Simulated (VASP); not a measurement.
Level of theory: PBEsol GGA, VASP's PBE PAW potentials (set 64) (plane waves; VASP).

A VASP calculation is set up with these files.

**INCAR**
```
# general
SYSTEM  = Ge
PREC    = Accurate
ENCUT   = 500
LREAL   = .False.
LASPH   = .True.

# electronic loop
EDIFF   = 1E-6
NELM    = 100
ALGO    = Normal
LMAXMIX = 4

# smearing
ISMEAR  = 1
SIGMA   = 0.1

# functional
GGA     = PS

# ions
IBRION  = 2
NSW     = 40
ISIF    = 3
EDIFFG  = -0.02
PSTRESS = 450

# output
LWAVE   = .False.
LCHARG  = .False.
```

File KPOINTS:
```
Automatic mesh
0
Gamma
12 12 12
0 0 0
```

POSCAR:
```
Ge
1
    0.0000000000     2.5520501092     2.5520501092
    2.5520501092     0.0000000000     2.5520501092
    2.5520501092     2.5520501092     0.0000000000
Ge
2
Direct
  0.0000000000   0.0000000000   0.0000000000
  0.2500000000   0.2500000000   0.2500000000
```

POTCAR, in this order: Ge_d (PBE.64 set). Program: vasp_std.

Output

### OUTCAR
```
 ion  position               nearest neighbor table
   1  0.000  0.000  0.000-   2 2.21   2 2.21   2 2.21   2 2.21
   2  0.250  0.250  0.250-   1 2.21   1 2.21   1 2.21   1 2.21
  LATTYP: Found a face centered cubic cell.
 ALAT       =     5.1041002184
 Subroutine PRICEL returns:
 Original cell was already a primitive cell.
 Subroutine GETGRP returns: Found 48 space group operations
The static configuration has the point symmetry T_d .
 The point group associated with its full space group is O_h .
The dynamic configuration has the point symmetry T_d .
 Subroutine INISYM returns: Found 48 space group operations
 Subroutine IBZKPT returns following result:
 Found     72 irreducible k-points:

 Following reciprocal coordinates:
            Coordinates               Weight
  0.000000  0.000000  0.000000      1.000000
  0.083333  0.000000  0.000000      8.000000
  0.166667  0.000000  0.000000      8.000000
  0.250000  0.000000  0.000000      8.000000
  0.333333  0.000000  0.000000      8.000000
  0.416667  0.000000  0.000000      8.000000
  0.500000  0.000000  0.000000      4.000000
  0.083333  0.083333  0.000000      6.000000
  0.166667  0.083333  0.000000     24.000000
  0.250000  0.083333  0.000000     24.000000
  0.333333  0.083333  0.000000     24.000000
  0.416667  0.083333  0.000000     24.000000
  0.500000  0.083333  0.000000     24.000000
 -0.416667  0.083333  0.000000     24.000000
 -0.333333  0.083333  0.000000     24.000000
 -0.250000  0.083333  0.000000     24.000000
 -0.166667  0.083333  0.000000     24.000000
 -0.083333  0.083333  0.000000     12.000000
  0.166667  0.166667  0.000000      6.000000
  0.250000  0.166667  0.000000     24.000000
  0.333333  0.166667  0.000000     24.000000
  0.416667  0.166667  0.000000     24.000000
  0.500000  0.166667  0.000000     24.000000
...
```

### OSZICAR
```
       N       E                     dE             d eps       ncg     rms          rms(c)
DAV:   1     0.155327037740E+03    0.15533E+03   -0.14767E+04  2714   0.455E+03
DAV:   2     0.893728398864E+01   -0.14639E+03   -0.14366E+03  2602   0.531E+02
DAV:   3    -0.845173555849E+01   -0.17389E+02   -0.17253E+02  2806   0.138E+02
DAV:   4    -0.891343520448E+01   -0.46170E+00   -0.46078E+00  2964   0.262E+01
DAV:   5    -0.892033517428E+01   -0.69000E-02   -0.68992E-02  2920   0.321E+00    0.496E+00
DAV:   6    -0.868473145016E+01    0.23560E+00   -0.80222E-02  2780   0.222E+00    0.283E+00
DAV:   7    -0.857104900532E+01    0.11368E+00   -0.16313E-01  2948   0.313E+00    0.203E-01
DAV:   8    -0.857216334752E+01   -0.11143E-02   -0.81361E-03  2808   0.868E-01    0.608E-02
DAV:   9    -0.857220082704E+01   -0.37480E-04   -0.25437E-04  2932   0.121E-01    0.287E-02
DAV:  10    -0.857219837236E+01    0.24547E-05   -0.11824E-05  2922   0.377E-02    0.631E-03
DAV:  11    -0.857219833860E+01    0.33760E-07   -0.13330E-06  1950   0.852E-03
   1 F= 0.76463312E+00 E0= 0.76458703E+00  d E =0.764633E+00
```

**OUTCAR**
```
------------------------ aborting loop because EDIFF is reached ----------------------------------------
  FORCE on cell =-STRESS in cart. coord.  units (eV):
  Direction    XX          YY          ZZ          XY          YZ          ZX
  --------------------------------------------------------------------------------------
  Total        9.3381555      9.3381555      9.3381555      0.0000000      0.0000000      0.0000000
  in kB      450.0638157    450.0638157    450.0638157      0.0000000      0.0000000      0.0000000
  external PRESSURE =       0.0638157 kB  Pullay stress =     450.0000000 kB
  volume of cell :       33.24
      direct lattice vectors                 reciprocal lattice vectors
     0.000000000  2.552050109  2.552050109    -0.195920918  0.195920918  0.195920918
     2.552050109  0.000000000  2.552050109     0.195920918 -0.195920918  0.195920918
     2.552050109  2.552050109  0.000000000     0.195920918  0.195920918 -0.195920918
 POSITION                                       TOTAL-FORCE (eV/Angst)
 -----------------------------------------------------------------------------------
      0.00000      0.00000      0.00000        -0.000000     -0.000000     -0.000000
      1.27603      1.27603      1.27603         0.000000      0.000000      0.000000
 -----------------------------------------------------------------------------------
    total drift:                                0.000000      0.000000      0.000000
  FREE ENERGIE OF THE ION-ELECTRON SYSTEM (eV)
  ---------------------------------------------------
  free  energy   TOTEN  =        -8.5721983386 eV

  energy  without entropy=       -8.5723366217  energy(sigma->0) =       -8.57224443
  enthalpy is  TOTEN    =         0.7646331217 eV   P V=        9.3368314603

 reached required accuracy - stopping structural energy minimisation
```
(Selected blocks of OUTCAR.)

The crystal is Ge in the diamond structure. It was relaxed first under an external pressure of 45 GPa. Real germanium turns into denser phases (β-tin first) well below this pressure; here the symmetry of the cell holds it in the diamond structure.
